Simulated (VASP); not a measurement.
VASP runs on Ag (fcc) share one base input (PBE GGA, plane waves, VASP's PBE PAW potentials (set 64)) and change the settings named in each case.

POSCAR:
```
Ag
4.1985540
  0.0000000000   0.5000000000   0.4784549633
  0.4973833849   0.0000000000   0.4784549633
  0.4973833849   0.5000000000   0.0000000000
Ag
1
Cart
  0.0000000000   0.0000000000   0.0000000000
```

KPOINTS:
```
kpoints
0
G
 14 14 14
0 0 0
```

**INCAR**
```
! general
SYSTEM  = Ag
PREC    = Accurate
ENCUT   = 400   ! plane-wave cut-off (eV)
LREAL   = .FALSE.
LASPH   = .TRUE.

! electronic loop
EDIFF   = 1E-6   ! SCF stop (eV)
NELM    = 100
ALGO    = Normal
LMAXMIX = 4

! smearing
ISMEAR  = 1   ! Methfessel-Paxton
SIGMA   = 0.1   ! width (eV)

! functional
GGA     = PE

! ions
ISIF    = 2   ! forces and stress, cell fixed

! output
LWAVE   = .FALSE.
LCHARG  = .FALSE.
```

POTCAR, in this order: Ag (PBE.64 set). Program: vasp_std.

```csv
change,E(σ→0) (eV/atom),plane waves
base run,-2.7145,338
PREC = Low,[?],338
PREC = Normal,-2.7146,338
PREC = Single,-2.7148,338
ADDGRID = .TRUE.,-2.7145,338
LASPH = .FALSE.,-2.7145,338
LREAL = Auto,-2.7148,338
```

Task: Some entries are withheld; supply them.

Result: 
- PREC = Low, E(σ→0) (eV/atom): -2.7181

Left out are runs that ran out of time, are held back, or changed the cell or the kind of run, fixed moments of cells without a moment, rows past the twelfth, gaps on odd meshes, pressures of charged cells and columns that move by less than the noise.

The compound is Ag in the fcc structure. The cell was not relaxed at this level, it is distorted from the ideal structure.
